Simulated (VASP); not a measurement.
Method: PBEsol GGA, VASP's PBE PAW potentials (set 64) (plane waves; VASP 6.6.1).

A VASP calculation is set up with these files.

KPOINTS:
```
K-points
0
Gamma
7 7 10
0 0 0
```

**INCAR**
```
SYSTEM = IrO2
PREC = Accurate
ENCUT = 620
EDIFF = 1E-6
NELM = 100
ALGO = Normal
LREAL = .FALSE.
LASPH = .TRUE.
ISMEAR = 1
SIGMA = 0.1
GGA = PS
LMAXMIX = 6
LWAVE = .FALSE.
LCHARG = .FALSE.
IBRION = 2
ISIF = 3
NSW = 40
EDIFFG = -0.02
PSTRESS = 200
```

File POSCAR:
```
IrO2
1.0
  4.4262382601   0.0000000000   0.0000000000
  0.0000000000   4.4262382601   0.0000000000
  0.0000000000   0.0000000000   3.1464309971
Ir O
2 4
Cartesian
  0.0000000000   0.0000000000   0.0000000000
  2.2131191300   2.2131191300   1.5732154985
  1.3687307664   1.3687307664   0.0000000000
  3.5818498964   0.8443883637   1.5732154985
  0.8443883637   3.5818498964   1.5732154985
  3.0575074937   3.0575074937   0.0000000000
```

POTCAR, in this order: Ir O (PBE.64 set). Program: vasp_std.

Energy and stress use the plane-wave basis of the starting cell. Unless said otherwise, spin-orbit coupling is left out, though it shifts the bands of the heavy elements here.

Q: What does the run give for the energy per atom (σ→0), volume per atom, band gap (on the k-mesh)?

A: 
The energy per atom (σ→0) comes out as -7.557 eV/atom, the band gap (on the k-mesh) is none (metal, semimetal or under 0.01 eV) and the volume per atom is 9.99 Å^3/atom.

### OSZICAR
```
...
   6 F= -.37859404E+02 E0= -.37859370E+02  d E =-.196903E-02
       N       E                     dE             d eps       ncg     rms          rms(c)
DAV:   1    -0.453428733613E+02    0.12197E-02   -0.32541E-01  3002   0.449E+00    0.239E-01
DAV:   2    -0.453427291622E+02    0.14420E-03   -0.68010E-03  4005   0.740E-01    0.143E-01
DAV:   3    -0.453425241907E+02    0.20497E-03   -0.27891E-04  4165   0.142E-01    0.743E-02
DAV:   4    -0.453424954264E+02    0.28764E-04   -0.56120E-05  3914   0.578E-02    0.189E-02
DAV:   5    -0.453424950999E+02    0.32644E-06   -0.39067E-06  2643   0.196E-02
   7 F= -.37860349E+02 E0= -.37860330E+02  d E =-.945012E-03
```

The compound is IrO2 in the rutile structure. This run relaxes it under an external pressure of 20 GPa. F and E0 in OSZICAR therefore include the pressure-volume term (they are enthalpies), while the energy per atom given above leaves it out. Symmetry was kept, so distortions that lower it aren't found.
